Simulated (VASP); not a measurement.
A run of VASP 6.6.1 is set up as follows.

INCAR

```
SYSTEM = AsS2
ALGO = Normal
EDIFF = 1E-6
EDIFFG = -0.01
ENCUT = 600
IBRION = 2
ISIF = 3
ISMEAR = 0
LASPH = .True.
LCHARG = .False.
LMIXTAU = .True.
LREAL = .False.
LWAVE = .False.
METAGGA = TPSS
NELM = 80
NSW = 40
PREC = Accurate
SIGMA = 0.05
```

Contents of KPOINTS:

```
k-points
0
Gamma
  8 8 5
  0 0 0
```

The input POSCAR:

```
AsS2
1.0
    3.6494184500      0.0000000000      0.0000000000
   -1.8247092300      3.1604890900      0.0000000000
    0.0000000000      0.0000000000      5.9135843700
As S
1 2
Direct
    0.0000000000      0.0000000000      0.0000000000
    0.3333333300      0.6666666700      0.2500000000
    0.6666666700      0.3333333300      0.7500000000
```

Potentials or basis: VASP PAW PBE potentials, release 64 (As, S).

Launch:

```sh
$ cat potpaw_PBE.64/As/POTCAR potpaw_PBE.64/S/POTCAR > POTCAR
$ mpirun -np 1 vasp_std > vasp.out
```

(1) What does it give for the space group after relaxing (to 0.05 Å)?

(2) What does it give for the relaxed volume?

(3) Estimate the relaxed cell.

Answers

(1) P-3m1 (No. 164).

(2) 25.40 Å³/atom.

(3) a = 3.460 Å, b = 3.460 Å, c = 7.349 Å, α = 90.00°, β = 90.00°, γ = 120.00°.

Caveat: the PAW data sets were made with another functional, which shifts forces and pressure a little; this functional lacks dispersion, which binds the layers, so the pressure and a relaxed spacing across them are unreliable.

Timing: the TPSS cell relaxation behind this (3 atoms in its input) needed 26 min of wall time on one MPI rank of Intel Xeon 6975P-C (Granite Rapids). The host was shared, so the time is rough.
